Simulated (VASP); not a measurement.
# NaScSe2 (a cell with a defect) in VASP: notebook

The runs below take NaScSe2 (a cell with a defect) through single point, with PBE.

All numbers are computed with VASP 6.6.1; they aren't measurements. Logs are shortened: lines on timing, memory, paths and dates and some standing lists are left out, and cuts for length are marked.

## 1. Starting point

The cell holds a defect, 4 atoms: a = 3.876 Å, b = 3.867 Å, c = 7.139 Å, α = 105.73°, β = 105.66°, γ = 59.76°.

The cell was built by a generator and needn't be a form met in nature.

## 2. Single point, PBE

The input, INCAR:

```
  PREC = Accurate
  ENCUT = 520
  EDIFF = 1E-6
  ISMEAR = -1
  SIGMA = 0.05
  LREAL = F
  LASPH = T
  NELM = 80
  ALGO = Normal
  ISIF = 2
  LWAVE = F
  LCHARG = F
  GGA = PE
  NBANDS = 23
```

The input, KPOINTS:

```
Automatic mesh
0
Gamma
  4 4 2
```

The input, POSCAR:

```
NaScSe2
1.0
    1.9334870000      3.3594100000      0.0040110000
   -1.9239990000      3.3539320000      0.0010110000
    0.0021220000     -2.2326700000      6.7813590000
Na Se Sc
1 2 1
Direct
    0.0603952738      0.9968008145      0.0298273530
    0.4680971967      0.4959342229      0.5005204816
    0.8257058293      0.7419524930      0.2753853586
    0.2145133138      0.2788861080      0.7534822494
```

Potentials or basis: VASP PAW PBE potentials, release 64 (Na_pv, Se, Sc_sv).

On the command line:

```sh
$ cat potpaw_PBE.64/Na_pv/POTCAR potpaw_PBE.64/Se/POTCAR potpaw_PBE.64/Sc_sv/POTCAR > POTCAR
$ mpirun -np 1 vasp_std > vasp.out
```

OUTCAR:

```text
PREC = Accurate
   ENCUT = 520
   EDIFF = 1E-6
   ISMEAR = -1
   LREAL = F
   LASPH = T
   NELM = 80
   ISIF = 2
   GGA = PE

 ion  position               nearest neighbor table
   1  0.060  0.997  0.030-   3 2.75   3 2.77   4 2.81   4 2.82
   2  0.468  0.496  0.501-   3 2.44   4 2.75   3 2.76   4 2.81   4 2.90
   3  0.826  0.742  0.275-   2 2.44   1 2.75   2 2.76   1 2.77
   4  0.215  0.279  0.753-   2 2.75   2 2.81   1 2.81   1 2.82   2 2.90

  LATTYP: Found a triclinic cell.
 ALAT       =     3.8666048460
 B/A-ratio  =     0.9976429477
 C/A-ratio  =     1.8464372545
 COS(alpha) =     0.0005918263
 COS(beta)  =     0.2711588513
 COS(gamma) =     0.4963612444

  Lattice vectors:

 A1 = (   1.9239990000,  -3.3539320000,  -0.0010110000)
 A2 = (   3.8574860000,   0.0054780000,   0.0030000000)
 A3 = (   0.0021220000,  -2.2326700000,   6.7813590000)

Analysis of symmetry for initial positions (statically):
=====================================================================
 Subroutine PRICEL returns:
 Original cell was already a primitive cell.

 Routine SETGRP: Setting up the symmetry group for a
 triclinic supercell.

 Subroutine GETGRP returns: Found  1 space group operations
 (whereof  1 operations were pure point group operations)
 out of a pool of  2 trial point group operations.

The static configuration has the point symmetry C_1 .

Analysis of symmetry for dynamics (positions and initial velocities):
=====================================================================
 Subroutine PRICEL returns:
 Original cell was already a primitive cell.

 Routine SETGRP: Setting up the symmetry group for a
 triclinic supercell.

 Subroutine GETGRP returns: Found  1 space group operations
 (whereof  1 operations were pure point group operations)
 out of a pool of  2 trial point group operations.

The dynamic configuration has the point symmetry C_1 .

 Subroutine INISYM returns: Found  1 space group operations
 (whereof  1 operations are pure point group operations),
 and found     1 'primitive' translations

----------------------------------------------------------------------------------------

                                     Primitive cell

  volume of cell :      87.8285

  direct lattice vectors                    reciprocal lattice vectors
     1.933487000  3.359410000  0.004011000     0.258987261  0.148554552  0.048828520
    -1.923999000  3.353932000  0.001011000    -0.259486487  0.149287012  0.049231911
     0.002122000 -2.232670000  6.781359000    -0.000114499 -0.000110123  0.147426847

  length of vectors
     3.876083541  3.866604846  7.139443236     0.302534428  0.303386931  0.147426933

  position of ions in fractional coordinates (direct lattice)
     0.060395274  0.996800814  0.029827353
     0.468097197  0.495934223  0.500520482
     0.825705829  0.741952493  0.275385359
     0.214513314  0.278886108  0.753482249

  ion indices of the primitive-cell ions
   primitive index   ion index
                 1           1
                 2           2
                 3           3
                 4           4

----------------------------------------------------------------------------------------

 KPOINTS: Automatic mesh

Automatic generation of k-mesh.
 Grid dimensions read from file:
 generate k-points for:    4    4    2

 Generating k-lattice:

  Cartesian coordinates                     Fractional coordinates (reciprocal lattice)
     0.064746815  0.037138638  0.012207130     0.250000000  0.000000000  0.000000000
    -0.064871622  0.037321753  0.012307978    -0.000000000  0.250000000 -0.000000000
    -0.000057249 -0.000055061  0.073713423     0.000000000  0.000000000  0.500000000

  Length of vectors
     0.075633607  0.075846733  0.073713466

  Shift w.r.t. Gamma in fractional coordinates (k-lattice)
     0.000000000  0.000000000  0.000000000

 Subroutine IBZKPT returns following result:
 ===========================================

 Found     20 irreducible k-points:

 Following reciprocal coordinates:
            Coordinates               Weight
  0.000000  0.000000  0.000000      1.000000
  0.250000 -0.000000  0.000000      2.000000
  0.500000 -0.000000  0.000000      1.000000
  0.000000  0.250000  0.000000      2.000000
  0.250000  0.250000  0.000000      2.000000
  0.500000  0.250000  0.000000      2.000000
[... 12 lines left out ...]
  0.250000  0.500000  0.500000      2.000000
  0.500000  0.500000  0.500000      1.000000
   k-points           NKPTS =     20   k-points in BZ     NKDIM =     20   number of bands    NBANDS=     23
   number of dos      NEDOS =    301   number of ions     NIONS =      4
   total plane-waves  NPLWV =  48600
   dimension x,y,z NGX =    30 NGY =   30 NGZ =   54
   dimension x,y,z NGXF=    60 NGYF=   60 NGZF=  108
   ions per type =               1   2   1
   NGX,Y,Z   is equivalent  to a cutoff of  12.87, 12.90, 12.57 a.u.
   NGXF,Y,Z  is equivalent  to a cutoff of  25.73, 25.80, 25.15 a.u.
 SYSTEM =  unknown system
   PREC   = accura    normal or accurate (medium, high low for compatibility)
   ISTART =      0    job   : 0-new  1-cont  2-samecut
   ICHARG =      2    charge: 1-file 2-atom 10-const
   ISPIN  =      1    spin polarized calculation?
   LNONCOLLINEAR =      F non collinear calculations
   LSORBIT =      F    spin-orbit coupling
   LASPH  =      T    aspherical Exc in radial PAW
   ENCUT  =  520.0 eV  38.22 Ry    6.18 a.u.   7.21  7.19 13.27*2*pi/ulx,y,z
   NELM   =     80;   NELMIN=  2; NELMDL= -5     # of ELM steps
   EDIFF  = 0.1E-05   stopping-criterion for ELM
   LREAL  =      F    real-space projection
   EDIFFG = 0.1E-04   stopping-criterion for IOM
   NSW    =      0    number of steps for IOM
   IBRION =     -1    ionic relax: 0-MD 1-quasi-New 2-CG
   NFREE  =      0    steps in history (QN), initial steepest desc. (CG)
   ISIF   =      2    stress and relaxation
   ISYM   =      2    0-nonsym 1-usesym 2-fastsym
   POTIM  = 0.5000    time-step for ionic-motion
   TEBEG  =    0.0;   TEEND  =   0.0 temperature during run
   PSTRESS=    0.0 pullay stress
   NELECT =      30.0000    total number of electrons
   NUPDOWN=      -1.0000    fix difference up-down
   EMIN   =  10.00;   EMAX   =-10.00  energy-range for DOS
   EFERMI =   0.00;   METHOD = LEGACY
   ISMEAR =    -1;   SIGMA  =   0.05  broadening in eV -4-tet -1-fermi 0-gaus
   EFERMI_NEDOS =   21; number of points for ismear=-14 and -15
   IALGO  =     38    algorithm
   IMIX   =      4    mixing-type and parameters
     AMIX     =   0.40;   BMIX     =  1.00
     AMIX_MAG =   1.60;   BMIX_MAG =  1.00
  volume/ion in A,a.u.               =      21.96       148.17
  Fermi-wavevector in a.u.,A,eV,Ry     =   1.144379  2.162563 17.818246  1.309604
  Thomas-Fermi vector in A             =   2.281072
   LORBIT       =      0    0 simple, 1 ext, 2 COOP (PROOUT), +10 PAW based schemes
   GGA     = PE    functional components
   LHFCALC =     F    Hartree Fock is set to
   AEXX    =    0.0000 exact exchange contribution
   IVDW    =     0    specifies the selected vdW correction
   LEPSILON=     F    determine dielectric tensor
   LRPA    =     F    only Hartree local field effects (RPA)
 non-spin polarized calculation
  energy-cutoff  :      520.00
  volume of cell :       87.83
 maximum number of plane-waves:      2374
 NGX is ok and might be reduce to    30
   NGX = 15   NGY = 15   NGZ = 27

 number of electron      29.9999997 magnetization

 Free energy of the ion-electron system (eV)
  ---------------------------------------------------
  ext. energy  EPLUGINS =         0.00000000
  ---------------------------------------------------
  free energy    TOTEN  =       -14.11852958 eV

  energy without entropy =      -14.08282994  energy(sigma->0) =      -14.10067976

 E-fermi :   4.0940     XC(G=0):  -9.5756

 val. band max:        4.0581470440   @ k =   0.5000  -0.0000   0.5000
 cond. band min:       4.1097385493   @ k =   0.0000   0.0000   0.0000
 fundamental gap:      0.0515915053
 Fermi energy:         4.0939974073

 k-point     1 :       0.0000    0.0000    0.0000
  band No.  band energies     occupation
      1     -46.2172      2.00000
      2     -24.9324      2.00000
      3     -24.8039      2.00000
      4     -24.7735      2.00000
      5     -19.9453      2.00000
      6     -19.9277      2.00000
[... 15 lines left out ...]
     22       9.7005      0.00000
     23      10.9808      0.00000

 k-point     2 :       0.2500   -0.0000    0.0000
  band No.  band energies     occupation
      1     -46.2150      2.00000
      2     -24.9277      2.00000
      3     -24.8250      2.00000
      4     -24.7884      2.00000
      5     -19.9433      2.00000
      6     -19.9305      2.00000
[... 15 lines left out ...]
     22       9.2574      0.00000
     23       9.6114      0.00000

 k-point     3 :       0.5000   -0.0000    0.0000
  band No.  band energies     occupation
      1     -46.2129      2.00000
      2     -24.9232      2.00000
      3     -24.8504      2.00000
      4     -24.7986      2.00000
      5     -19.9420      2.00000
      6     -19.9333      2.00000
[... 15 lines left out ...]
     22       8.4818      0.00000
     23       9.4844      0.00000
[... 391 lines left out ...]
 k-point    19 :       0.2500    0.5000    0.5000
  band No.  band energies     occupation
      1     -46.2129      2.00000
      2     -24.9237      2.00000
      3     -24.8448      2.00000
      4     -24.8054      2.00000
      5     -19.9492      2.00000
      6     -19.9381      2.00000
[... 15 lines left out ...]
     22       8.7592      0.00000
     23       9.6296      0.00000

 k-point    20 :       0.5000    0.5000    0.5000
  band No.  band energies     occupation
      1     -46.2129      2.00000
      2     -24.9239      2.00000
      3     -24.8380      2.00000
      4     -24.8118      2.00000
      5     -19.9507      2.00000
      6     -19.9385      2.00000
[... 15 lines left out ...]
     22       8.3166      0.00000
     23       9.7995      0.00000

------------------------ aborting loop because EDIFF is reached ----------------------------------------

  FORCE on cell =-STRESS in cart. coord.  units (eV):
  Direction    XX          YY          ZZ          XY          YZ          ZX
  --------------------------------------------------------------------------------------
  -------------------------------------------------------------------------------------
  Total        4.1570535      4.4194083      4.8334493     -0.6274488      0.0670115     -0.1593806
  in kB       75.8333961     80.6192995     88.1722791    -11.4459856      1.2224298     -2.9074374
  external PRESSURE =      81.5416582 kB  Pullay stress =       0.0000000 kB

 VOLUME and BASIS-vectors are now :
 -----------------------------------------------------------------------------
  energy-cutoff  :      520.00
  volume of cell :       87.83
      direct lattice vectors                 reciprocal lattice vectors
     1.933487000  3.359410000  0.004011000     0.258987261  0.148554552  0.048828520
    -1.923999000  3.353932000  0.001011000    -0.259486487  0.149287012  0.049231911
     0.002122000 -2.232670000  6.781359000    -0.000114499 -0.000110123  0.147426847

 POSITION                                       TOTAL-FORCE (eV/Angst)
 -----------------------------------------------------------------------------------
     -1.80101      3.47950      0.20352        -0.218682     -0.112562      1.213257
     -0.04805      2.11836      3.39659        -0.825186     -0.671277      3.464691
      0.16956      4.64750      1.87155         0.552047      0.444362     -2.892565
     -0.12022     -0.02627      5.11078         0.491822      0.339477     -1.785383
 -----------------------------------------------------------------------------------
    total drift:                               -0.000000     -0.000424     -0.000027

  FREE ENERGIE OF THE ION-ELECTRON SYSTEM (eV)
  ---------------------------------------------------
  free  energy   TOTEN  =       -14.1185295814 eV

  energy  without entropy=      -14.0828299357  energy(sigma->0) =      -14.10067976
```

Run time: 95 s. Hardware: 1 thread of Intel Xeon Platinum 8259CL at 2.50GHz (Skylake/Cascade Lake), shared host; peak memory 0.22 GiB.

What came out:

```
Free energy            : -14.1185 eV
Pressure               : 8.2 GPa
Largest force          : 3.624 eV/Å
Band gap on the k mesh : none (metal or under the smearing width)
```

Forces in eV/Å, atoms in the order of the input:
```
Na  -0.219 -0.113  1.213
Se  -0.825 -0.671  3.465
Se   0.552  0.444 -2.893
Sc   0.492  0.339 -1.785
```

Levels at points of the mesh, in eV from the Fermi level:
```csv
k point,band 11,band 12,band 13,band 14,band 15,band 16,band 17,band 18,band 19,band 20
"(0.00, 0.00, 0.00)",-3.37,-2.15,-1.86,-0.94,-0.13,0.02,0.84,1.05,1.22,1.88
"(0.50, 0.00, 0.00)",-4.87,-3.65,-1.53,-0.69,-0.36,0.30,0.70,1.41,1.85,2.15
"(0.00, 0.50, 0.00)",-4.91,-3.53,-1.69,-0.93,-0.50,0.39,0.65,1.22,1.96,2.28
"(0.50, 0.50, 0.00)",-4.56,-3.73,-1.87,-1.57,-0.34,0.02,0.34,1.81,2.03,2.33
"(0.00, 0.00, 0.50)",-3.43,-2.92,-2.11,-0.97,-0.40,0.52,1.10,1.16,1.22,1.83
"(0.50, 0.00, 0.50)",-4.89,-3.64,-1.48,-0.59,-0.35,-0.04,0.52,1.76,2.03,2.30
"(0.00, 0.50, 0.50)",-4.80,-3.53,-1.87,-1.17,-0.59,0.15,0.56,1.84,2.04,2.47
"(0.50, 0.50, 0.50)",-4.67,-3.80,-1.53,-1.15,-0.38,0.17,0.49,1.15,1.91,2.16
```

Caveat: the k mesh is coarse (spacing up to 0.48 Å⁻¹), so the values aren't converged.

## 3. Single point, PBE

The input, INCAR:

```
SYSTEM = NaScSe2
  PREC = Accurate
  ENCUT = 520
  EDIFF = 1E-6
  ISMEAR = -1
  SIGMA = 0.05
  LREAL = .False.
  LASPH = .True.
  NELM = 80
  ALGO = Normal
  ISIF = 2
  LWAVE = .False.
  LCHARG = .False.
  GGA = PE
  NBANDS = 23
```

The input, KPOINTS:

```
Automatic mesh
0
Gamma
  4 4 2
  0 0 0
```

The input, POSCAR:

```
NaScSe2
1.0
    1.9334870000      3.3594100000      0.0040110000
   -1.9239990000      3.3539320000      0.0010110000
    0.0021220000     -2.2326700000      6.7813590000
Na Se Sc
1 2 1
Direct
    0.0832296530      1.0103645122      0.0541277475
    0.4643810495      0.4988560548      0.5310218828
    0.8355898385      0.7287766166      0.2490063800
    0.1920014653      0.2899624636      0.7338137872
```

Potentials or basis: VASP PAW PBE potentials, release 64 (Na_pv, Se, Sc_sv).

On the command line:

```sh
$ cat potpaw_PBE.64/Na_pv/POTCAR potpaw_PBE.64/Se/POTCAR potpaw_PBE.64/Sc_sv/POTCAR > POTCAR
$ mpirun -np 1 vasp_std > vasp.out
```

OUTCAR:

```text
SYSTEM = NaScSe2
   PREC = Accurate
   ENCUT = 520
   EDIFF = 1E-6
   ISMEAR = -1
   LREAL = .False.
   LASPH = .True.
   NELM = 80
   ISIF = 2
   GGA = PE

 ion  position               nearest neighbor table
   1  0.083  0.010  0.054-   3 2.55   3 2.58   3 2.66   4 2.98   4 3.01
   2  0.464  0.499  0.531-   4 2.49   4 2.62   3 2.63   4 2.78
   3  0.836  0.729  0.249-   1 2.55   1 2.58   2 2.63   1 2.66
   4  0.192  0.290  0.734-   2 2.49   2 2.62   2 2.78   1 2.98   1 3.01

  LATTYP: Found a triclinic cell.
 ALAT       =     3.8666048460
 B/A-ratio  =     0.9976429477
 C/A-ratio  =     1.8464372545
[... 715 lines left out ...]
  --------------------------------------------------------------------------------------
  -------------------------------------------------------------------------------------
  Total        4.7442908      6.8041034      4.0544744     -0.3843932     -0.9563896      0.1498324
  in kB       86.5458406    124.1211535     73.9621393     -7.0121411    -17.4465571      2.7332577
  external PRESSURE =      94.8763778 kB  Pullay stress =       0.0000000 kB

 VOLUME and BASIS-vectors are now :
 -----------------------------------------------------------------------------
  energy-cutoff  :      520.00
  volume of cell :       87.83
      direct lattice vectors                 reciprocal lattice vectors
     1.933487000  3.359410000  0.004011000     0.258987261  0.148554552  0.048828520
    -1.923999000  3.353932000  0.001011000    -0.259486487  0.149287012  0.049231911
     0.002122000 -2.232670000  6.781359000    -0.000114499 -0.000110123  0.147426847

 POSITION                                       TOTAL-FORCE (eV/Angst)
 -----------------------------------------------------------------------------------
      0.14110      0.19351      0.36740         0.087320     -0.043334      0.154409
     -0.06080      2.04758      3.60342        -0.588480      0.387148      1.440619
      0.21397      4.69541      1.69269         0.000344      0.279817     -1.423606
     -0.18510     -0.02084      4.97732         0.500817     -0.623631     -0.171422
 -----------------------------------------------------------------------------------
    total drift:                                0.000023      0.000064     -0.000251

  FREE ENERGIE OF THE ION-ELECTRON SYSTEM (eV)
  ---------------------------------------------------
  free  energy   TOTEN  =       -15.3142593334 eV

  energy  without entropy=      -15.2857234682  energy(sigma->0) =      -15.29999140
```

It took 86 s on 1 thread of Intel Xeon Platinum 8259CL at 2.50GHz (Skylake/Cascade Lake), shared host; peak memory 0.22 GiB.

What came out:

- Free energy: -15.3143 eV
- Pressure: 9.5 GPa
- Largest force: 1.604 eV/Å
- Band gap on the k mesh: none (metal or under the smearing width)

Forces in eV/Å, atoms in the order of the input:
```
Na   0.087 -0.043  0.154
Se  -0.588  0.387  1.441
Se   0.000  0.280 -1.424
Sc   0.501 -0.624 -0.171
```

Stress tensor (GPa, compression positive):
```
 8.65 -0.70  0.27
-0.70 12.41 -1.74
 0.27 -1.74  7.40
```

Caveat: the k mesh is coarse (spacing up to 0.48 Å⁻¹), so the values aren't converged.
